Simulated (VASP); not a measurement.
Set up this calculation in VASP 6.6.1, as the native input.

| Item | Value |
| --- | --- |
| Task | single point |
| Functional | vdW-DF |
| Potentials or basis | VASP PAW PBE potentials, release 64 (Ni, C) |
| Cutoff | 520 eV |
| k mesh | 12 × 12 × 1 |
| Occupations | fermi-dirac, width 0.05 eV |
| Spin | collinear spin, ferromagnetic start |
| Starting moments | [1.0, 1.0, 1.0, 1.0, 1.0, 0.0, 0.0] μB |
| Further INCAR settings | ALGO = Fast; EDIFF = 1e-06; NBANDS = 42 |

The structure of Ni5C2 lies in POSCAR:

```
Ni5C2
1.0
    2.4920000000      0.0000000000      0.0000000000
   -1.2460000000      2.1581353062      0.0000000000
    0.0000000000      0.0000000000     24.1360000000
Ni C
5 2
Direct
    0.0000000000      0.0000000000      0.2693072589
    0.3333333333      0.6666666667      0.3535797149
    0.6666666667      0.3333333333      0.4378521710
    0.0000000000      0.0000000000      0.5221246271
    0.3333333333      0.6666666667      0.6063970832
    0.3333333333      0.6666666667      0.7306927411
    0.6666666667      0.3333333333      0.7306927411
```

The cell was built by a generator and needn't be a form met in nature.

These files were run (other wordings do the same):

INCAR

```
SYSTEM = Ni5C2
PREC = Accurate
ENCUT = 520
EDIFF = 1E-6
ISMEAR = -1
SIGMA = 0.05
LREAL = .False.
LASPH = .True.
NELM = 100
ALGO = Fast
ISIF = 2
LWAVE = .False.
LCHARG = .False.
ISPIN = 2
MAGMOM = 1 1 1 1 1 0 0
LORBIT = 11
LMAXMIX = 4
GGA = RE
LUSE_VDW = .True.
AGGAC = 0.0
NBANDS = 42
```

KPOINTS

```
Automatic mesh
0
Gamma
  12 12 1
  0 0 0
```

Potentials or basis: VASP PAW PBE potentials, release 64 (Ni, C).

Launch:

```sh
$ cat potpaw_PBE.64/Ni/POTCAR potpaw_PBE.64/C/POTCAR > POTCAR
$ mpirun -np 1 vasp_std > vasp.out
```

It gave:

```
Largest force                                         : 0.136 eV/Å
Band gap on the k mesh                                : none (metal or under the smearing width)
Net moment                                            : 3.31 μB per cell
Site moments                                          : Ni +0.67, +0.68, +0.66, +0.69; C -0.00, +0.01 μB
Valence electrons inside the program's atomic spheres : Ni 9.19, 9.31, 9.32, 9.21; C 2.62
```

Caveat: the PAW data sets were made with another functional, which shifts forces and pressure a little.

Wall time 10 min on 1 thread of AMD EPYC 9R45 96-Core Processor (Zen 5) (shared host), peak memory 0.74 GiB.
